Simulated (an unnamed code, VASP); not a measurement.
# Cross-check of SnO between VASP and the unnamed code, part 2 of 2

One calculation is typed for both programs; each brings its own data sets. How far apart do they land? The cell is generated by rule, not measured, and may not be a known phase. The two relaxations start from unlike cells of this crystal (the structure described is the unnamed code's start), so only their ends are compared.

VASP 6.6.1 and the unnamed code.

So far: Starting point; VASP: relaxation of cell and atoms, PBEsol.

The structure was built from a prototype and need not be the compound's stable phase.

**3. The unnamed code: relaxation of cell and atoms, PBEsol**

Level of this step: the unnamed code beside VASP: Kohn-Sham DFT, plane waves, PBEsol (unnamed code).

The unnamed code runs on its default PAW (the set named soft_2) files.

Its own start cell and the same functional, mesh and smearing now go to the unnamed code, which takes its cutoff from its data sets.

Input file input.yaml:

```yaml
crystal:
  lattice:
    - [-3.0805550157, 0.0, 0.0]
    - [0.0, -3.0805550157, -3.0805550157]
    - [0.0, -3.0805550157, 3.0805550157]
  atoms:
    - { symbol: Sn, position: [0.0, 0.0025256743, -0.0047580506] }
    - { symbol: Sn, position: [0.0, 0.4974743257, 0.5047580506] }
    - { symbol: O, position: [0.5, 0.0344388819, 0.5648784941] }
    - { symbol: O, position: [0.5, 0.4655611181, -0.0648784941] }
kpoints:
  mp_grid: { grid: [12, 8, 8] }
hamiltonian:
  xc: pbesol
scf:
  occupations: { method: methfessel_paxton, width: 0.15 }
output:
  forces: true
  stress: true
  eigenvalues: true
relax:
  adjacent_minimum: "off"
  f_tol: 0.002
  max_steps: 120
  cell: { stress_tol: 0.03 }
```

Started as:

```console
$ dft run input.yaml --threads 4 --pin off --max-ram 7168MiB --backend cpu --events-out ev --progress --plain --runs-dir out
```

Numbers of over 12 decimals in the logs are rounded to 6 here.

Output:

```text
Engine: dft, aarch64-unknown-linux-gnu
Pseudopotentials: kind: paw
Pseudopotential: Sn, paw, valence charge 14, recommended cutoff 420 eV (normal), Sn.paw
Pseudopotential: O, paw, valence charge 6, recommended cutoff 420 eV (normal), O.paw
Functional definition: PBEsol
  exchange = pbesol_x
  correlation = pbesol_c
Crystal: 4 atoms, lattice volume = 58.468 Å³
Basis set: ecut = 420 eV, 1139 PW (Γ), exchange–correlation on 48×60×60 points (8 copies of the dense FFT grid, shifted against one another)
Bands: 24, of which v1, the nominal top of the filled ones, is band 20 counted from 1 (19 counted from 0)
Symmetry: 4 space group operations
Space group: P2/m (ITA 10), of the structure as read, at distance tolerance 3.9e-5 Å
k-points: 238 of 768
Non-local potential: Sn, projectors of the file, l = 0: 2, l = 1: 2, l = 2: 2, l = 3: 2
Non-local potential: O, projectors of the file, l = 0: 2, l = 1: 2, l = 2: 1
PAW form: soft (Blöchl's): semilocal exchange-correlation on the pseudo side does not see the compensation charge
PAW frozen core: Sn, regenerated for the run's functional, and the local potential with it (the file was generated under x = pbe(κ = 0.804, μ = 0.219515), c = pbe(β = 0.066725))
PAW frozen core: O, regenerated for the run's functional, and the local potential with it (the file was generated under x = pbe(κ = 0.804, μ = 0.219515), c = pbe(β = 0.066725))
PAW one-centre angular grid: Sn, 590 points (default); XC on 64 Gauss nodes
PAW one-centre angular grid: O, 110 points (default); XC on 64 Gauss nodes
Initial density: superposition of atomic densities (neutral atoms: chi_scale 0, normalization atom), corrected by the library's trained network
Initial wavefunctions: pseudopotential atomic-orbital guess
Functional: x = pbesol(κ = 0.804, μ = 0.123457), c = pbesol(β = 0.046)
SCF iter   1: F=—  HF=-13018.634645 eV  |F-HF|=—  |Δ(HF+E_count)|=         —  Δρ=1.44e-2  dr2=1.05e-1  ethr=1.77e-3  ⟨swp⟩=5.6  Hψ=25593  notcnv=0
preconditioner: auto → Kerker (q_TF=auto, 2.561 Å⁻¹)  [metal: Δε(μ)=0.075 eV  Ē_g=17.220 eV  σ=0.150 eV  W_gap=0.41  n_scr=18 (ndim 8)  ℏωp=30.7 eV  f_vac=0.000  D(μ)=0.35/eV (n_scr^D=0)]
SCF iter   2: F=—  HF=-13018.613604 eV  |F-HF|=—  |Δ(HF+E_count)|=   2.10e-2  S|Δr|=    0.00e0  Δρ=5.87e-3  dr2=2.01e-2  ethr=2.62e-4  ⟨swp⟩=1.0  Hψ=7617  notcnv=0
SCF iter   3: F=—  HF=-13018.609429 eV  |F-HF|=—  |Δ(HF+E_count)|=   4.17e-3  S|Δr|=    0.00e0  Δρ=8.65e-4  dr2=4.23e-4  ethr=5.02e-5  ⟨swp⟩=2.2  Hψ=7674  notcnv=0
SCF iter   4: F=—  HF=-13018.609388 eV  |F-HF|=—  |Δ(HF+E_count)|=   4.15e-5  S|Δr|=    0.00e0  Δρ=1.50e-4  dr2=1.22e-5  ethr=1.06e-6  ⟨swp⟩=2.6  Hψ=10030  notcnv=0
SCF iter   5: F=—  HF=-13018.609305 eV  |F-HF|=—  |Δ(HF+E_count)|=   8.27e-5  S|Δr|=    0.00e0  Δρ=6.29e-5  dr2=3.96e-6  ethr=3.04e-8  ⟨swp⟩=2.0  Hψ=9530  notcnv=0
SCF iter   6: F=—  HF=-13018.609304 eV  |F-HF|=—  |Δ(HF+E_count)|=   9.21e-7  S|Δr|=    0.00e0  Δρ=1.73e-5  dr2=3.42e-7  ethr=9.89e-9  ⟨swp⟩=2.0  Hψ=7232  notcnv=0
SCF iter   7: F=-13018.609304 eV  HF=-13018.609304 eV  |F-HF|=2.60e-9  |Δ(HF+E_count)|=   8.13e-8  S|Δr|=    0.00e0  Δρ=3.99e-6  dr2=1.31e-8  ethr=2.50e-10  ⟨swp⟩=6.0  Hψ=26233  notcnv=0
SCF 1 converged in 7 iterations: F = -13018.609304 eV  dr2 = 1.31e-8
  greatest PAW one-centre occupation: 0.993 electrons in one spin orbital (limit 2), on the Sn atom at site 1 (counted from 0), in its partial waves of l = 2
relax step   1: F+E_penalty+E_count = -13018.60930417 eV  Δ(F+E_penalty+E_count) = +0.000e0 eV  max|allowed force component| = 5.469e-1 eV/Å  Δτ_max = 0.0000 Å  P = +1.827 GPa  Ω = 58.468 Å³  (7 SCF iters, dr2 threshold 1.00e-7 eV, accepted)
[...]
relax step  26: F+E_penalty+E_count = -13019.07875454 eV  Δ(F+E_penalty+E_count) = -8.942e-5 eV  max|allowed force component| = 5.047e-4 eV/Å  Δτ_max = 0.0000 Å  P = -0.013 GPa  Ω = 67.205 Å³  stress off target by 3.41e-2 GPa  SCF on the basis re-selected at this cell (its energy is not comparable with the rows above)  (5 SCF iters)
[...]
relax step  27: F+E_penalty+E_count = -13019.07900710 eV  Δ(F+E_penalty+E_count) = -2.526e-4 eV  max|allowed force component| = 1.170e-3 eV/Å  Δτ_max = 0.0007 Å  P = +0.018 GPa  Ω = 67.132 Å³  energy of the carried Pulay correction = +2.366e-4 eV  (5 SCF iters, dr2 threshold 2.91e-9 eV, accepted)
[...]
relax step  28: F+E_penalty+E_count = -13019.07877158 eV  Δ(F+E_penalty+E_count) = +2.355e-4 eV  max|allowed force component| = 1.180e-3 eV/Å  Δτ_max = 0.0000 Å  P = +0.014 GPa  Ω = 67.132 Å³  stress off target by 2.47e-2 GPa  SCF on the basis re-selected at this cell (its energy is not comparable with the rows above)  (6 SCF iters)
basis re-selected at this cell: Δ(F+E_penalty+E_count) = +2.355e-4 eV, ΔP = -0.004 GPa vs the last step (what re-selecting the basis moved, of the pressure what is left beyond the Pulay correction that the steps carried, after the strain that the cell walked since its last selection, with what the two solves' SCF thresholds leave and, on support functions, any second-order correction that the steps lacked; it is no m [...]
SCF converged after 6 iterations
Stability not checked: this state was not tested for a lower state beside it, because cold or Methfessel-Paxton smearing, or corrected tetrahedra, fill the levels in a way that the test cannot read (fill_not_monotonic; see scf.lower_state_search)
Free energy (F): -13019.078772 eV
Harris-Foulkes:  -13019.078772 eV  (|F-HF|=3.64e-12)
Internal energy: -13019.078905 eV  (E = F + TS)
E sigma→0 (E₀):  -13019.078805 eV
Entropy (-TS):   0.000133 eV (0.033 meV/atom)
Fermi energy:    9.763577 eV
Step filling:    the computed levels leave a gap of 0.0576 eV = 0.4 smearing widths at the electron count; against every level under it full and every level over it empty, smearing changes F+E_penalty+E_count by +0.076 meV and its σ→0 estimate by +0.042 meV
--- Per-component energies (eV) ---
  E_band       = -169.589797
  E_kinetic    = 719.717071
  E_local      = -2556.289819  (includes V_loc(G=0)·N_el)
  E_nonlocal   = 35.403954
  E_hartree    = 1393.173787
  E_xc         = -905.298902
  E_vxc        = -381.754401  (∫ρ·V_xc dr)
  E_paw        = -8429.896179  (= ΣΔE_a)
  E_vpaw       = -773.018857  (= ΣTr[D̂ρ^β])
  E_aug_tail   = 0.004723  (compensation charges beyond the density's cutoff)
  E_ewald      = -3276.533795
  E_core_change = 0.640255  (= ΣΔE_core)
  E_smearing   = 0.000133  (= −TS)
  E_closure    = -0.000000  (closes the sum)
  Σ components = -13019.078772   (vs F -13019.078772, Δ=0.00e0)
--- Forces (eV/Å), atoms counted from 1 ---
  atom   1  Sn     0.00000000    -0.00117962     0.00117078
  atom   2  Sn     0.00000000     0.00117962    -0.00117078
  atom   3  O      0.00000000     0.00017562    -0.00025154
  atom   4  O      0.00000000    -0.00017562     0.00025154
  max |Σ_I F_I| component: 2.71e-20 eV/Å
--- Stress (GPa, compression-positive) ---
        0.023501       0.000000       0.000000
        0.000000       0.009752      -0.014995
        0.000000      -0.014995       0.009726
  P = ⅓ Tr σ = 0.0143 GPa (0.143 kbar)
--- Band table (eV; the first three rows and the last of 238) ---
  k-point 0: bands = [... 16 lower, 7.0358, 7.7203, 8.0083, 8.5747, 12.1210, 12.9719, 14.9435, 17.3404]
  k-point 1: bands = [... 16 lower, 7.0410, 7.6765, 8.0093, 8.6346, 12.0464, 12.9283, 14.9080, 16.5564]
  k-point 2: bands = [... 16 lower, 7.0536, 7.5685, 8.0115, 8.7036, 11.9658, 12.8301, 14.8432, 15.2882]
  k-point 237: bands = [... 16 lower, 7.2403, 7.2403, 7.9182, 7.9183, 11.8372, 11.8373, 13.7569, 13.7569]
--- Relaxed structure (23 steps of the walk, 20 accepted, 5 SCFs on fresh bases) ---
  F+E_penalty+E_count = -13019.07877158 eV   max|allowed force component| = 1.180e-3 eV/Å   (the final SCF, on the basis selected at the relaxed cell)
  cell:  # Å, volume = 67.1319 Å³
    - [-2.922102, 0.0, 0.0]
    - [0.0, -3.183697, -3.183735]
    - [0.0, -3.608003, 3.608041]
  atoms:
    - { symbol: Sn, position: [-0.0, 7.826118017528749e-8, -0.038886] }
    - { symbol: Sn, position: [0.0, 0.500000, 0.538886] }
    - { symbol: O, position: [0.5, -3.5045374571773813e-6, 0.630316] }
    - { symbol: O, position: [0.5, 0.500004, -0.130316] }
```

The job ended after 2.1 min (4 threads of Arm Neoverse V2, shared host).

**4. Side by side**

Known differences besides the potentials themselves: the cutoff is 420 eV in the unnamed code and 600 eV in VASP; the unnamed code makes its cores anew for this functional, VASP keeps those of its PBE data sets; the unnamed code adds a Pulay correction to the stress that steers its cell, VASP none. Total energies have different zeros and are not compared.

Compared:

| quantity | unnamed code | VASP | difference |
| --- | --- | --- | --- |
| volume (Å³) | 67.13 | 66.25 | +1.34 % |
| edge a after relaxation, in the typed setting (Å) | 2.922 | 2.917 | +0.18 % |
| edge b after relaxation, in the typed setting (Å) | 4.503 | 4.441 | +1.39 % |
| edge c after relaxation, in the typed setting (Å) | 5.103 | 5.114 | -0.23 % |

**5. Summary of results**

| Item | Value |
| --- | --- |
| difference in edge b after relaxation, in the typed setting (relaxation of cell and atoms, PBEsol) | 1.4 % |

The difference in edge b after relaxation, in the typed setting is 1.4 % (relaxation of cell and atoms, PBEsol), beyond the 1.2 % picked in this series as the mark of a large difference, as far as the stopping tolerances let one tell. What causes the difference of the relaxation of cell and atoms, PBEsol pair stays open here. How closely two codes agree says nothing of how well the functional describes the real material.

[Lines on the potential files, build, host, timing and source positions are cut from VASP's logs without a mark.]

[Logs are printed without paths, hosts, clocks, repeated set-up lines and the standing remarks that a program may print on its own settings, such as how far it seeks lower states.]

[Hosts, paths, dates, database ids (printed as entryN), source tags and the programs' standing remarks are cut or masked in the printed files.]

[VASP runs that did not converge can be left out without a line of their own.]
